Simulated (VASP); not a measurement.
Wanted: the native input for a VASP 6.6.1 run.

- Task: single point
- Functional: PBEsol
- Potentials or basis: VASP PAW PBE potentials, release 64 (Ca_sv, Pd, Hg)
- Cutoff: 520 eV
- k mesh: 3 × 3 × 3, shifted
- Occupations: fermi-dirac, width 0.1 eV
- Spin: no spin polarisation
- Dipole correction: no
- Further INCAR settings: LREAL = Auto; ALGO = Fast; EDIFF = 1e-06; NBANDS = 102

The structure of CaHg4Pd3 lies in POSCAR:

```
CaHg4Pd3
1.0
    6.7349200000     -0.0329140000      0.0514610000
   -0.0329140000      6.7998690000      0.0879820000
    0.0514610000      0.0879820000      6.9851200000
Ca Pd Hg
2 6 8
Direct
    0.9862900000      0.0186940000      0.9954890000
    0.5159210000      0.5263120000      0.5004240000
    0.2655250000      0.0002830000      0.4962520000
    0.4717010000      0.7430190000      0.0225590000
    0.7871440000      0.0072130000      0.4968230000
    0.5240970000      0.2446110000      0.9616070000
    0.0230900000      0.4836450000      0.7415880000
    0.0130090000      0.4846980000      0.2579710000
    0.2480120000      0.2293610000      0.2521690000
    0.2587050000      0.7446560000      0.7772800000
    0.7490570000      0.7311210000      0.2648720000
    0.7278310000      0.2570550000      0.7370690000
    0.8031530000      0.7769570000      0.7601280000
    0.7615620000      0.2344900000      0.2520770000
    0.2628350000      0.2215220000      0.7431270000
    0.2560330000      0.7641520000      0.2683780000
```

The cell was built by a generator and needn't be a form met in nature.

The input as run:

INCAR

```
PREC = Accurate ; ENCUT = 520
EDIFF = 1E-6 ; ISMEAR = -1
SIGMA = 0.1 ; LREAL = Auto
LASPH = T ; NELM = 80
ALGO = Fast ; ISIF = 2
LWAVE = F ; LCHARG = T
GGA = PS ; LELF = T
LVHAR = T ; NBANDS = 102
```

KPOINTS

```
Automatic mesh
0
Gamma
  3 3 3
  0 0 0.5
```

Potentials or basis: VASP PAW PBE potentials, release 64 (Ca_sv, Pd, Hg).

Command:

```sh
$ cat potpaw_PBE.64/Ca_sv/POTCAR potpaw_PBE.64/Pd/POTCAR potpaw_PBE.64/Hg/POTCAR > POTCAR
$ mpirun -np 1 vasp_std > vasp.out
```

It gave:

```
Pressure               : 33.8 GPa
Largest force          : 14.111 eV/Å
Band gap on the k mesh : none (metal or under the smearing width)
```

Caveat: the pressure on the cell as given is tens of GPa; the PAW data sets were made with another functional, which shifts forces and pressure a little.

Wall time 13 min on 1 thread of Intel(R) Xeon(R) 6975P-C (Granite Rapids) (shared host), peak memory 0.54 GiB.
